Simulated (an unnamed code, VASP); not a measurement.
# YBiS3: VASP beside the unnamed code

Wanted: the spread between two codes on one cell, functional and k mesh. The cell is generated by rule, not measured, and may not be a known phase. The cell is taken from a series of runs on this material, whose earlier steps may have relaxed, scaled, displaced or heated it; both programs get it as it stands.

Main program and level: unnamed code; plane waves, with VASP 6.6.1 beside it; PBEsol.

**1. Set-up**

It takes space group P4/mbm (No. 127, tetragonal). The conventional cell has a = 6.954 Å, b = 6.954 Å, c = 5.121 Å, α = 90.00°, β = 90.00°, γ = 90.00°. Nearest to Bi lie 4 S at 2.95 Å. Nearest to Y lie 6 S at 2.56 to 2.65 Å. Nearest to S lie 2 Y at 2.65 Å and 2 Bi at 2.95 Å. Nearest to S lie 2 Y at 2.56 Å. Farther neighbours and most contacts between anions are not listed.

Coordinates:

```
Bi Y S
1.0
     6.95410    0.00000    0.00000
     0.00000    6.95410    0.00000
     0.00000    0.00000    5.12123
Bi Y S
2 2 6
Direct
  0.50000 0.00000 0.00000
  0.00000 0.50000 0.00000
  0.00000 0.00000 0.50000
  0.50000 0.50000 0.50000
  0.35005 0.85005 0.50000
  0.64995 0.14995 0.50000
  0.14995 0.35005 0.50000
  0.85005 0.64995 0.50000
  0.00000 0.00000 0.00000
  0.50000 0.50000 0.00000
```

**2. The unnamed code: relaxation of cell and atoms, PBEsol, pair 1**

The unnamed code runs on its PAW soft_1 files.

The relaxed volume is the usual yardstick between codes: in a stiff, nearly cubic crystal its relative difference is about their pressure difference at one cell divided by the bulk modulus.

Input file input.yaml:

```yaml
crystal:
  lattice:
    - [6.9540966796, 0.0, 0.0]
    - [0.0, 6.9540966796, 0.0]
    - [0.0, 0.0, 5.1212329456]
  atoms:
    - { symbol: Bi, position: [0.5, 0.0, 0.0] }
    - { symbol: Bi, position: [0.0, 0.5, 0.0] }
    - { symbol: "Y", position: [0.0, 0.0, 0.5] }
    - { symbol: "Y", position: [0.5, 0.5, 0.5] }
    - { symbol: S, position: [0.3500463093, 0.8500463093, 0.5] }
    - { symbol: S, position: [0.6499536907, 0.1499536907, 0.5] }
    - { symbol: S, position: [0.1499536907, 0.3500463093, 0.5] }
    - { symbol: S, position: [0.8500463093, 0.6499536907, 0.5] }
    - { symbol: S, position: [0.0, 0.0, 0.0] }
    - { symbol: S, position: [0.5, 0.5, 0.0] }
kpoints:
  mp_grid: { grid: [6, 6, 8] }
hamiltonian:
  xc: pbesol
  pseudopotentials: { kind: paw, paw: { folder: soft_1 }, xc_functional: pbe }
scf:
  occupations: { method: methfessel_paxton, width: 0.2 }
output:
  forces: true
  stress: true
  eigenvalues: true
relax:
  adjacent_minimum: "off"
  f_tol: 0.001
  max_steps: 60
  cell: { stress_tol: 0.01 }
```

On the command line:

```sh
$ dft run input.yaml --threads 8 --pin off --max-ram 16384MiB --backend cpu --events-out ev --progress --plain --runs-dir out
```

Numbers of over 12 decimals in the logs are rounded to 6 here.

The program printed:

```text
Engine: dft, x86_64-unknown-linux-gnu
Pseudopotentials: kind: paw
Pseudopotential: Bi, paw, valence charge 15, recommended cutoff 420 eV (normal), soft_1/Bi.paw
Pseudopotential: Y, paw, valence charge 11, recommended cutoff 420 eV (normal), soft_1/Y.paw
Pseudopotential: S, paw, valence charge 6, recommended cutoff 420 eV (normal), soft_1/S.paw
Functional definition: PBEsol
  exchange = pbesol_x
  correlation = pbesol_c
Crystal: 10 atoms, lattice volume = 247.660 Å³
Basis set: ecut = 420 eV, 4861 PW (Γ), exchange–correlation on 96×96×72 points (8 copies of the dense FFT grid, shifted against one another)
Bands: 54, of which v1, the nominal top of the filled ones, is band 44 counted from 1 (43 counted from 0)
Symmetry: 16 space group operations
Space group: P4/mbm (ITA 127), of the structure as read, at distance tolerance 6.3e-5 Å
k-points: 50 of 288
Non-local potential: Bi, projectors of the file, l = 0: 2, l = 1: 2, l = 2: 2, l = 3: 1
Non-local potential: Y, projectors of the file, l = 0: 3, l = 1: 2, l = 2: 2, l = 3: 1
Non-local potential: S, projectors of the file, l = 0: 2, l = 1: 2, l = 2: 1
PAW form: soft (Blöchl's): semilocal exchange-correlation on the pseudo side does not see the compensation charge
PAW frozen core: Bi, regenerated for the run's functional, and the local potential with it (the file was generated under x = pbe(κ = 0.804, μ = 0.219515), c = pbe(β = 0.066725))
PAW frozen core: Y, regenerated for the run's functional, and the local potential with it (the file was generated under x = pbe(κ = 0.804, μ = 0.219515), c = pbe(β = 0.066725))
PAW frozen core: S, regenerated for the run's functional, and the local potential with it (the file was generated under x = pbe(κ = 0.804, μ = 0.219515), c = pbe(β = 0.066725))
PAW one-centre angular grid: Bi, 590 points (default); XC on 64 Gauss nodes
PAW one-centre angular grid: Y, 590 points (default); XC on 64 Gauss nodes
PAW one-centre angular grid: S, 110 points (default); XC on 64 Gauss nodes
Initial density: superposition of atomic densities (chi_scale 0.1, normalization cell, long waves kept (reshape's long-wave potential 0.00 eV rms))
Initial wavefunctions: pseudopotential atomic-orbital guess
Functional: x = pbesol(κ = 0.804, μ = 0.123457), c = pbesol(β = 0.046)
SCF iter   1: F=—  HF=-37403.297274 eV  |F-HF|=—  |Δ(HF+E_count)|=         —  Δρ=4.46e-2  dr2=1.88e1  ethr=3.10e-3  ⟨swp⟩=6.1  Hψ=10437  notcnv=0
preconditioner: auto → Resta (q_TF=auto, 2.296 Å⁻¹)  ε∞=6.0  [insulator: Δε(μ)=0.963 eV  Ē_g=7.636 eV  σ=0.200 eV  W_gap=1.00  n_scr=46 (ndim 8)  ℏωp=17.0 eV  f_vac=0.000  D(μ)=-0.00/eV (n_scr^D=0)  ε∞_Penn≈6.0]
SCF iter   2: F=—  HF=-37398.746851 eV  |F-HF|=—  |Δ(HF+E_count)|=    4.55e0  S|Δr|=    0.00e0  Δρ=2.30e-2  dr2=4.65e0  ethr=3.10e-3  ⟨swp⟩=3.1  Hψ=5527  notcnv=0  defer=147
preconditioner: auto → Kerker (q_TF=auto, 2.296 Å⁻¹)  [metal: Δε(μ)=0.070 eV  Ē_g=7.640 eV  σ=0.200 eV  W_gap=0.29  n_scr=46 (ndim 8)  ℏωp=17.0 eV  f_vac=0.000  D(μ)=0.28/eV (n_scr^D=0)]
SCF iter   3: F=—  HF=-37397.549062 eV  |F-HF|=—  |Δ(HF+E_count)|=    1.20e0  S|Δr|=    0.00e0  Δρ=9.05e-3  dr2=4.21e-1  ethr=3.10e-3  ⟨swp⟩=3.3  Hψ=5005  notcnv=0  defer=146
SCF iter   4: F=—  HF=-37397.483306 eV  |F-HF|=—  |Δ(HF+E_count)|=   6.58e-2  S|Δr|=    0.00e0  Δρ=2.06e-3  dr2=2.13e-2  ethr=4.78e-4  ⟨swp⟩=2.1  Hψ=3518  notcnv=0  defer=141
SCF iter   5: F=—  HF=-37397.482157 eV  |F-HF|=—  |Δ(HF+E_count)|=   1.15e-3  S|Δr|=    0.00e0  Δρ=9.02e-4  dr2=5.44e-3  ethr=2.42e-5  ⟨swp⟩=2.4  Hψ=3634  notcnv=0  defer=141
SCF iter   6: F=—  HF=-37397.482148 eV  |F-HF|=—  |Δ(HF+E_count)|=   8.75e-6  S|Δr|=    0.00e0  Δρ=3.31e-4  dr2=7.42e-4  ethr=6.18e-6  ⟨swp⟩=2.4  Hψ=4461  notcnv=0  defer=141
SCF iter   7: F=—  HF=-37397.482196 eV  |F-HF|=—  |Δ(HF+E_count)|=   4.79e-5  S|Δr|=    0.00e0  Δρ=8.64e-5  dr2=2.92e-5  ethr=8.43e-7  ⟨swp⟩=2.2  Hψ=3351  notcnv=0  defer=141
SCF iter   8: F=—  HF=-37397.482483 eV  |F-HF|=—  |Δ(HF+E_count)|=   2.87e-4  S|Δr|=    0.00e0  Δρ=2.47e-5  dr2=2.85e-6  ethr=3.32e-8  ⟨swp⟩=2.0  Hψ=3869  notcnv=0  defer=141
SCF iter   9: F=—  HF=-37397.482484 eV  |F-HF|=—  |Δ(HF+E_count)|=   1.01e-6  S|Δr|=    0.00e0  Δρ=8.93e-6  dr2=5.04e-7  ethr=3.24e-9  ⟨swp⟩=2.0  Hψ=3701  notcnv=0  defer=141
SCF iter  10: F=-37397.482484 eV  HF=-37397.482484 eV  |F-HF|=6.58e-9  |Δ(HF+E_count)|=   1.43e-8  S|Δr|=    0.00e0  Δρ=2.29e-6  dr2=2.66e-8  ethr=1.14e-10  ⟨swp⟩=14.4  Hψ=14424  notcnv=0
SCF 1 converged in 10 iterations: F = -37397.482484 eV  dr2 = 2.66e-8
  greatest PAW one-centre occupation: 0.993 electrons in one spin orbital (limit 2), on the Y atom at site 2 (counted from 0), in its partial waves of l = 0
relax step   1: F+E_penalty+E_count = -37397.48248417 eV  Δ(F+E_penalty+E_count) = +0.000e0 eV  max|allowed force component| = 1.913e-4 eV/Å  Δτ_max = 0.0000 Å  P = -0.000 GPa  Ω = 247.660 Å³  (10 SCF iters, dr2 threshold 1.00e-7 eV, accepted)
Initial density: handed on by an earlier stage of this run
Initial wavefunctions: pseudopotential atomic-orbital guess (no wavefunctions were taken with the density)
iter 1 solved again at ethr=4.50e-7 eV; its pass at ethr=3.10e-3 eV (dr2=3.96e-4 eV) is discarded
SCF iter   1: F=—  HF=-37397.482214 eV  |F-HF|=—  |Δ(HF+E_count)|=         —  Δρ=2.85e-6  dr2=3.49e-8  ethr=4.50e-7  ⟨swp⟩=4.0  Hψ=19283  notcnv=0
eigensolver tolerance schedule: the retry pair's looser diagonalisation over-reported the residual by 11337.24 of it (diagonalisation noise at an unbounded share of the residual, at the tolerance the schedule requests for it); recorded, not acted on — ethr = c·dr2/N_el stays at c = 1.0e-1
preconditioner: auto → Kerker (q_TF=auto, 2.296 Å⁻¹)  [metal: Δε(μ)=0.002 eV  Ē_g=7.608 eV  σ=0.200 eV  W_gap=0.01  n_scr=46 (ndim 8)  ℏωp=17.0 eV  f_vac=0.000  D(μ)=3.31/eV (n_scr^D=18)]
SCF iter   2: F=—  HF=-37397.482484 eV  |F-HF|=—  |Δ(HF+E_count)|=   2.70e-4  S|Δr|=    0.00e0  Δρ=1.62e-6  dr2=1.05e-8  ethr=3.96e-11  ⟨swp⟩=3.8  Hψ=6830  notcnv=0
SCF iter   3: F=—  HF=-37397.482484 eV  |F-HF|=—  |Δ(HF+E_count)|=   2.71e-9  S|Δr|=    0.00e0  Δρ=7.66e-7  dr2=3.71e-9  ethr=1.20e-11  ⟨swp⟩=1.0  Hψ=2702  notcnv=0
SCF iter   4: F=—  HF=-37397.482484 eV  |F-HF|=—  |Δ(HF+E_count)|=  5.24e-10  S|Δr|=    0.00e0  Δρ=3.85e-7  dr2=2.49e-10  ethr=4.22e-12  ⟨swp⟩=2.0  Hψ=3576  notcnv=0
SCF iter   5: F=—  HF=-37397.482484 eV  |F-HF|=—  |Δ(HF+E_count)|=  2.91e-11  S|Δr|=    0.00e0  Δρ=1.55e-7  dr2=6.60e-11  ethr=1.00e-12  ⟨swp⟩=1.0  Hψ=2700  notcnv=0
SCF iter   6: F=-37397.482484 eV  HF=-37397.482484 eV  |F-HF|=7.28e-12  |Δ(HF+E_count)|=  1.46e-11  S|Δr|=    0.00e0  Δρ=3.61e-8  dr2=2.28e-12  ethr=1.00e-12  ⟨swp⟩=6.8  Hψ=13701  notcnv=0
SCF 2 converged in 6 iterations: F = -37397.482484 eV  dr2 = 2.28e-12
  greatest PAW one-centre occupation: 0.993 electrons in one spin orbital (limit 2), on the Y atom at site 3 (counted from 0), in its partial waves of l = 0
relax step   2: F+E_penalty+E_count = -37397.48248418 eV  Δ(F+E_penalty+E_count) = -9.990e-9 eV  max|allowed force component| = 2.068e-4 eV/Å  Δτ_max = 0.0000 Å  P = -0.000 GPa  Ω = 247.660 Å³  stress off target by 1.40e-3 GPa  SCF on the basis re-selected at this cell (its energy is not comparable with the rows above)  (6 SCF iters)
basis re-selected at this cell: Δ(F+E_penalty+E_count) = -9.990e-9 eV, ΔP = +0.000 GPa vs the last step (what re-selecting the basis moved, of the pressure what is left beyond the Pulay correction that the steps carried, after the strain that the cell walked since its last selection, with what the two solves' SCF thresholds leave and, on support functions, any second-order correction that the steps lacked; it is no m [...]
SCF converged after 6 iterations
Stability not checked: this state was not tested for a lower state beside it, because cold or Methfessel-Paxton smearing, or corrected tetrahedra, fill the levels in a way that the test cannot read (fill_not_monotonic; see scf.lower_state_search)
Free energy (F): -37397.482484 eV
Harris-Foulkes:  -37397.482484 eV  (|F-HF|=7.28e-12)
Internal energy: -37397.483414 eV  (E = F + TS)
E sigma→0 (E₀):  -37397.482717 eV
Entropy (-TS):   0.000930 eV (0.093 meV/atom)
Fermi energy:    7.585117 eV
--- Per-component energies (eV) ---
  E_band       = -489.604053
  E_kinetic    = 1769.162361
  E_local      = -4730.248380  (includes V_loc(G=0)·N_el)
  E_nonlocal   = 1084.739021
  E_hartree    = 1638.132162
  E_xc         = -1186.219746
  E_vxc        = -1170.327816  (∫ρ·V_xc dr)
  E_paw        = -30094.214093  (= ΣΔE_a)
  E_vpaw       = -719.193996  (= ΣTr[D̂ρ^β])
  E_aug_tail   = 0.000441  (compensation charges beyond the density's cutoff)
  E_ewald      = -5879.684012
  E_core_change = 0.848831  (= ΣΔE_core)
  E_smearing   = 0.000930  (= −TS)
  E_closure    = -0.000000  (closes the sum)
  Σ components = -37397.482484   (vs F -37397.482484, Δ=0.00e0)
--- Forces (eV/Å), atoms counted from 1 ---
  atom   1  Bi     0.00000000    -0.00000000     0.00000000
  atom   2  Bi     0.00000000     0.00000000     0.00000000
  atom   3  Y      0.00000000     0.00000000     0.00000000
  atom   4  Y      0.00000000    -0.00000000     0.00000000
  atom   5  S      0.00020683     0.00020683     0.00000000
  atom   6  S     -0.00020683    -0.00020683     0.00000000
  atom   7  S     -0.00020683     0.00020683     0.00000000
  atom   8  S      0.00020683    -0.00020683     0.00000000
  atom   9  S      0.00000000     0.00000000     0.00000000
  atom  10  S      0.00000000    -0.00000000     0.00000000
  max |Σ_I F_I| component: 1.73e-18 eV/Å
--- Stress (GPa, compression-positive) ---
       -0.000796       0.000000       0.000000
        0.000000      -0.000796       0.000000
        0.000000       0.000000       0.001398
  P = ⅓ Tr σ = -0.0001 GPa (-0.001 kbar)
--- Band table (eV; the first three rows and the last of 50) ---
  k-point 0: bands = [... 40 lower, 6.4205, 6.4698, 7.5575, 7.5575, 9.2984, 9.2984, 9.6201, 9.6201, ... 6 higher]
  k-point 1: bands = [... 40 lower, 6.2510, 6.2510, 7.6040, 7.6040, 9.2351, 9.2351, 9.5244, 9.5244, ... 6 higher]
  k-point 2: bands = [... 40 lower, 6.6072, 6.6072, 7.7329, 7.7329, 9.1377, 9.1377, 9.5337, 9.5337, ... 6 higher]
  k-point 49: bands = [... 40 lower, 6.8341, 6.8341, 7.0277, 7.0277, 7.0938, 7.0938, 9.7630, 9.7630, ... 6 higher]
--- Relaxed structure (1 steps of the walk, 1 accepted, 1 SCFs on fresh bases) ---
  F+E_penalty+E_count = -37397.48248418 eV   max|allowed force component| = 2.068e-4 eV/Å   (the final SCF, on the basis selected at the relaxed cell)
  cell:  # Å, volume = 247.6601 Å³
    - [6.9540966796, 0.0, 0.0]
    - [0.0, 6.9540966796, 0.0]
    - [0.0, 0.0, 5.1212329456]
  atoms:
    - { symbol: Bi, position: [0.5, 0.0, 0.0] }
    - { symbol: Bi, position: [0.0, 0.5, 0.0] }
    - { symbol: Y, position: [0.0, 0.0, 0.5] }
    - { symbol: Y, position: [0.5, 0.5, 0.5] }
    - { symbol: S, position: [0.350046, 0.8500463093, 0.5] }
    - { symbol: S, position: [0.6499536907, 0.149954, 0.5] }
    - { symbol: S, position: [0.149954, 0.350046, 0.5] }
    - { symbol: S, position: [0.8500463093, 0.6499536907, 0.5] }
    - { symbol: S, position: [0.0, 0.0, 0.0] }
    - { symbol: S, position: [0.5, 0.5, 0.0] }
```

It took 4.5 s on 8 threads of AMD EPYC 9B45 (Zen 5), shared host; peak memory 1.3 GiB.

(Part 1 of 2 ends here.)

[Lines on the potential files, build, host, timing and source positions are cut from VASP's logs without a mark.]

[Logs are printed without paths, hosts, clocks, repeated set-up lines and the standing remarks that a program may print on its own settings, such as how far it seeks lower states.]

[Hosts, paths, dates, database ids (printed as entryN), source tags and the programs' standing remarks are cut or masked in the printed files.]

[VASP runs that did not converge can be left out without a line of their own.]
